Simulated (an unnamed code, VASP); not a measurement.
One calculation of Ta3BeH, two programs

INCAR

```
PREC = Accurate
ENCUT = 600
EDIFF = 1E-6
ISMEAR = 0
SIGMA = 0.1
LREAL = F
LASPH = T
NELM = 60
ALGO = Fast
ISIF = 3
LWAVE = F
LCHARG = F
GGA = PE
IBRION = 2
NSW = 90
EDIFFG = -0.04
```

The input KPOINTS:

```
Automatic mesh
0
Gamma
  4 4 4
```

File POSCAR:

```
Ta3BeH
1.0
    3.7670011200      0.0000000000      0.0000000000
    0.0000000000      3.7670011200      0.0000000000
    0.0000000000      0.0000000000      3.7670011200
Ta Be H
3 1 1
Direct
    0.5000000000      0.5000000000      0.0000000000
    0.5000000000      0.0000000000      0.5000000000
    0.0000000000      0.5000000000      0.5000000000
    0.5000000000      0.5000000000      0.5000000000
    0.0000000000      0.0000000000      0.0000000000
```

Input for the unnamed code:

```yaml
crystal:
  lattice:
    - [3.76700112, 0.0, 0.0]
    - [0.0, 3.76700112, 0.0]
    - [0.0, 0.0, 3.76700112]
  atoms:
    - { symbol: Ta, position: [0.5, 0.5, 0.0] }
    - { symbol: Ta, position: [0.5, 0.0, 0.5] }
    - { symbol: Ta, position: [0.0, 0.5, 0.5] }
    - { symbol: Be, position: [0.5, 0.5, 0.5] }
    - { symbol: H, position: [0.0, 0.0, 0.0] }
basis:
  ecutwfc: 420
kpoints:
  mp_grid: { grid: [4, 4, 4] }
hamiltonian:
  xc: pbe
scf:
  occupations: { method: gaussian, width: 0.1 }
  lower_state_search: "off"
output:
  forces: true
  stress: true
  eigenvalues: true
relax:
  adjacent_minimum: "off"
  f_tol: 0.04
  max_steps: 70
  cell: { stress_tol: 0.4 }
```

Change from the starting cell: species swapped into the BaTiO3 type (Pm-3m, No. 221).

Alike in both runs: task relaxation of cell and atoms; functional PBE; k mesh 4 × 4 × 4; occupations gaussian, width 0.1 eV; no spin polarisation.

|  | VASP | unnamed code |
| --- | --- | --- |
| version | VASP 6.6.1 | unnamed code |
| potentials or method | VASP PAW PBE potentials, release 64 (Ta_pv, Be, H) | scalar-relativistic, plane waves, PAW |
| plane-wave cutoff (eV) | 600 | 420 |
| valence electrons in the cell | 36 | 42 |

VASP gave:

```
gap on the k mesh at the Fermi level, each at its own relaxed structure (eV) : none
relaxed volume (Å³/atom)                                                     : 16.71
relaxed cell length with the largest relative difference (Å)                 : 4.372
energy change over the relaxation (meV/atom)                                 : -1651
```

What did the unnamed code give for the same quantities?

gap on the k mesh at the Fermi level, each at its own relaxed structure (eV): none; relaxed volume (Å³/atom): 16.69; relaxed cell length with the largest relative difference (Å): 4.370; energy change over the relaxation (meV/atom): -1633.

A gap of «none» marks a metal or a gap that the smearing closes. The two sets of potentials don't hold the same shells in valence.

Caveats: the k mesh is coarse (spacing up to 0.42 Å⁻¹), so the values aren't converged; the volume moved by over 15 %. The runs have no spin-orbit coupling, so splittings on Ta are missing.

Cost of the runs:

- unnamed code: 4.8 s of wall time on 1 thread of an Intel Xeon 6975P-C (Granite Rapids), started by `dft run input.yaml --threads 1 --pin off --max-ram 2048MiB --backend cpu --events-out ev --progress --plain --runs-dir out`.

Each run was timed once on a shared host, so it is rough. The unnamed code's time covers its whole relaxation, of 7 steps. The unnamed code was a development build. These times show the scale of the cost.
